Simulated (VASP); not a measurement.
A convergence study with VASP on AlN (zinc blende): one setting is varied, all else stays as given below, so the limit is that of these other settings.

```yaml
crystal:
  lattice:
    - [0.00000, 2.19000, 2.19000]
    - [2.19000, 0.00000, 2.19000]
    - [2.19000, 2.19000, 0.00000]
  atoms:
    - { symbol: Al, position: [0.00000, 0.00000, 0.00000] }
    - { symbol: N, position: [0.25000, 0.25000, 0.25000] }
```

Level of theory: PBE GGA, VASP's PBE PAW potentials (set 64) (plane waves; VASP). The tightest run used: 700 eV cut-off, 20×20×20 Γ-centred mesh, tetrahedra with Blöchl corrections, potentials Al N.

Gaps are read on the run's mesh, which can miss a band edge.

```
setting     E (eV/atom)  pressure (GPa)  gap on the mesh (eV)  irreducible k-points
----------  -----------  --------------  --------------------  --------------------
3×3×3 mesh      -7.3247            3.14                 4.076                     4
4×4×4 mesh      -7.4062            2.81                 3.288                     8
5×5×5 mesh      -7.4207            2.76                 3.884                    10
```

Question: These are the cheaper rows. Estimate the results at 20×20×20 mesh, and how far the last row shown lies from them.

Answer: 
```json
[
 {"quantity": "E (eV/atom)", "tightest run": "-7.4246", "last row shown is off by": "0.0038"},
 {"quantity": "pressure (GPa)", "tightest run": "2.76", "last row shown is off by": "0.00"},
 {"quantity": "gap on the mesh (eV)", "tightest run": "3.314", "last row shown is off by": "0.570"}
]
```

The compound is AlN in the zinc blende structure, a metastable form; wurtzite is the usual one. The cell was not relaxed at this level.
